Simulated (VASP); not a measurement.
Computed with modified Becke-Johnson potential (mBJ), VASP's PBE PAW potentials (set 64) (plane waves; VASP).

VASP input:

File POSCAR:
```
HgSe
1
    0.0000000000     3.1347137062     3.1347137062
    3.1347137062     0.0000000000     3.1347137062
    3.1347137062     3.1347137062     0.0000000000
Hg Se
1 1
Direct
  0.0000000000   0.0000000000   0.0000000000
  0.2500000000   0.2500000000   0.2500000000
```

### INCAR
```
SYSTEM = HgSe
PREC = Accurate; ENCUT = 520; LREAL = .False.
LASPH = .True.
EDIFF = 1E-6; NELM = 200; ALGO = Normal
LMAXMIX = 6; LMIXTAU = .True.
ISMEAR = 0; SIGMA = 0.05
METAGGA = MBJ
ISIF = 0
LWAVE = .False.; LCHARG = .False.
```

File KPOINTS:
```
Automatic mesh
0
Gamma
6 6 6
0 0 0
```

**KPOINTS_OPT**
```
k-points along high-symmetry lines
11
Line-mode
Reciprocal
  0.000000   0.000000   0.000000 ! GAMMA
 -0.500000  -0.500000   0.000000 ! X

 -0.500000  -0.500000   0.000000 ! X
 -0.375000  -0.375000   0.250000 ! U

 -0.375000  -0.000000   0.375000 ! K
  0.000000   0.000000   0.000000 ! GAMMA

  0.000000   0.000000   0.000000 ! GAMMA
  0.000000   0.000000   0.500000 ! L

  0.000000   0.000000   0.500000 ! L
 -0.500000  -0.250000   0.250000 ! W

 -0.500000  -0.250000   0.250000 ! W
 -0.500000  -0.500000   0.000000 ! X
```

POTCAR, in this order: Hg Se (PBE.64 set). Program: vasp_std. Read from the step before: WAVECAR.

The resulting files:

### OSZICAR
```
       N       E                     dE             d eps       ncg     rms          rms(c)
DAV:   1     0.118927852337E+04    0.11893E+04   -0.21695E+00   416   0.209E+01    0.444E+00
DAV:   2     0.118916108331E+04   -0.11744E+00   -0.13517E+00   426   0.101E+01    0.738E+00
DAV:   3     0.118899330751E+04   -0.16778E+00   -0.22629E-02   481   0.124E+00    0.869E+00
DAV:   4     0.118977126896E+04    0.77796E+00   -0.14163E-01   416   0.380E+00    0.331E+00
DAV:   5     0.119003395739E+04    0.26269E+00   -0.16998E-01   416   0.310E+00    0.241E+00
DAV:   6     0.119023394887E+04    0.19999E+00   -0.35686E-02   416   0.145E+00    0.130E+00
DAV:   7     0.119025664973E+04    0.22701E-01   -0.18398E-02   416   0.102E+00    0.123E+00
DAV:   8     0.119043564345E+04    0.17899E+00   -0.55666E-03   416   0.621E-01    0.129E-01
DAV:   9     0.119044254825E+04    0.69048E-02   -0.25909E-03   451   0.455E-01    0.169E-01
DAV:  10     0.119046485576E+04    0.22308E-01   -0.33142E-04   451   0.176E-01    0.559E-02
DAV:  11     0.119044123452E+04   -0.23621E-01   -0.32198E-04   436   0.196E-01    0.113E-01
DAV:  12     0.119044594971E+04    0.47152E-02   -0.31201E-05   416   0.606E-02    0.463E-02
DAV:  13     0.119044990618E+04    0.39565E-02   -0.18980E-05   431   0.417E-02    0.327E-02
DAV:  14     0.119045237955E+04    0.24734E-02   -0.95713E-06   426   0.288E-02    0.211E-02
DAV:  15     0.119045449466E+04    0.21151E-02   -0.17119E-06   389   0.139E-02    0.825E-03
DAV:  16     0.119045514586E+04    0.65120E-03   -0.61411E-07   228   0.727E-03    0.404E-03
DAV:  17     0.119045534203E+04    0.19617E-03   -0.68123E-08   208   0.244E-03    0.406E-03
DAV:  18     0.119045554311E+04    0.20108E-03   -0.31874E-08   208   0.179E-03    0.284E-03
DAV:  19     0.119045608202E+04    0.53892E-03   -0.32122E-08   208   0.184E-03    0.492E-04
DAV:  20     0.119045606715E+04   -0.14867E-04   -0.98845E-09   208   0.971E-04    0.265E-04
DAV:  21     0.119045608296E+04    0.15808E-04   -0.13093E-09   208   0.328E-04    0.131E-04
DAV:  22     0.119045611077E+04    0.27808E-04   -0.11271E-09   208   0.313E-04    0.504E-05
DAV:  23     0.119045612480E+04    0.14024E-04   -0.48466E-10   208   0.245E-04    0.527E-05
DAV:  24     0.119045612586E+04    0.10684E-05   -0.78702E-11   208   0.882E-05    0.389E-05
DAV:  25     0.119045612465E+04   -0.12163E-05   -0.13995E-11   208   0.453E-05    0.222E-05
DAV:  26     0.119045612013E+04   -0.45171E-05   -0.75908E-12   208   0.333E-05    0.395E-05
DAV:  27     0.119045612281E+04    0.26785E-05   -0.74432E-12   208   0.299E-05    0.264E-05
DAV:  28     0.119045612505E+04    0.22382E-05    0.32723E-13   208   0.930E-06    0.916E-06
DAV:  29     0.119045612666E+04    0.16091E-05    0.33289E-12   208   0.799E-06    0.340E-06
DAV:  30     0.119045612667E+04    0.10479E-07    0.15199E-12   208   0.398E-06
   1 F= 0.11904561E+04 E0= 0.11904563E+04  d E =-.406182E-03
       N       E                     dE             ncg
       N       E                     dE             ncg
       N       E                     dE             ncg
       N       E                     dE             ncg
       N       E                     dE             ncg
```

### OUTCAR
```
------------------------ aborting loop because EDIFF is reached ----------------------------------------
  volume of cell :       61.61
      direct lattice vectors                 reciprocal lattice vectors
     0.000000000  3.134713706  3.134713706    -0.159504199  0.159504199  0.159504199
     3.134713706  0.000000000  3.134713706     0.159504199 -0.159504199  0.159504199
     3.134713706  3.134713706  0.000000000     0.159504199  0.159504199 -0.159504199
  FREE ENERGIE OF THE ION-ELECTRON SYSTEM (eV)
  ---------------------------------------------------
  free  energy   TOTEN  =      1190.4561266663 eV

  energy  without entropy=     1190.4565328487  energy(sigma->0) =     1190.45632976

     CMBJ =    1.0000

     CMBJA=   -0.0120

     CMBJB=    1.0230

     CMBJE=    0.5000

    CMBJ =    1.2918
```
(Selected blocks of OUTCAR.)

### OUTCAR
```
 val. band max:        1.2801330383   @ k =   0.0000   0.0000   0.0000

 cond. band min:       2.6341360263   @ k =   0.1667   0.0000   0.0000


 Fermi energy:         1.2998164543

 k-point     1 :       0.0000    0.0000    0.0000
  band No.  band energies     occupation
      1     -11.3408      2.00000
      2      -5.3059      2.00000
      3      -5.3059      2.00000
      4      -5.3059      2.00000
      5      -4.6717      2.00000
      6      -4.6717      2.00000
      7       1.2607      1.73177
      8       1.2801      1.42297
      9       1.2801      1.42297
     10       1.2801      1.42229
     11       7.5183      0.00000
     12       7.5183      0.00000
     13       7.5184      0.00000

 k-point     2 :       0.1667    0.0000    0.0000
  band No.  band energies     occupation
      1     -11.2573      2.00000
      2      -5.2647      2.00000
      3      -5.2647      2.00000
      4      -5.2212      2.00000
      5      -4.6727      2.00000
      6      -4.6727      2.00000
      7      -0.4745      2.00000
      8       1.0794      2.00000
      9       1.0795      2.00000
     10       2.6341      0.00000
     11       7.2337      0.00000
     12       7.8177      0.00000
     13       7.8178      0.00000

 k-point     3 :       0.3333    0.0000    0.0000
  band No.  band energies     occupation
      1     -11.0853      2.00000
      2      -5.1911      2.00000
      3      -5.1911      2.00000
      4      -4.8802      2.00000
      5      -4.6586      2.00000
      6      -4.6586      2.00000
      7      -2.1970      2.00000
      8       0.7080      2.00000
      9       0.7081      2.00000
     10       3.1435      0.00000
     11       8.0261      0.00000
     12       8.1528      0.00000
     13       8.1529      0.00000

 k-point     4 :       0.5000    0.0000    0.0000
  band No.  band energies     occupation
      1     -10.9968      2.00000
      2      -5.1611      2.00000
      3      -5.1611      2.00000
...
```

mBJ is a potential without an energy functional, so only the levels count. Unless said otherwise, spin-orbit coupling is left out, though it shifts the bands of the heavy elements here.

The compound is HgSe in the zinc blende structure. It was relaxed first, which changed the volume by +10 %. The cell's shape comes from a PBE relaxation.
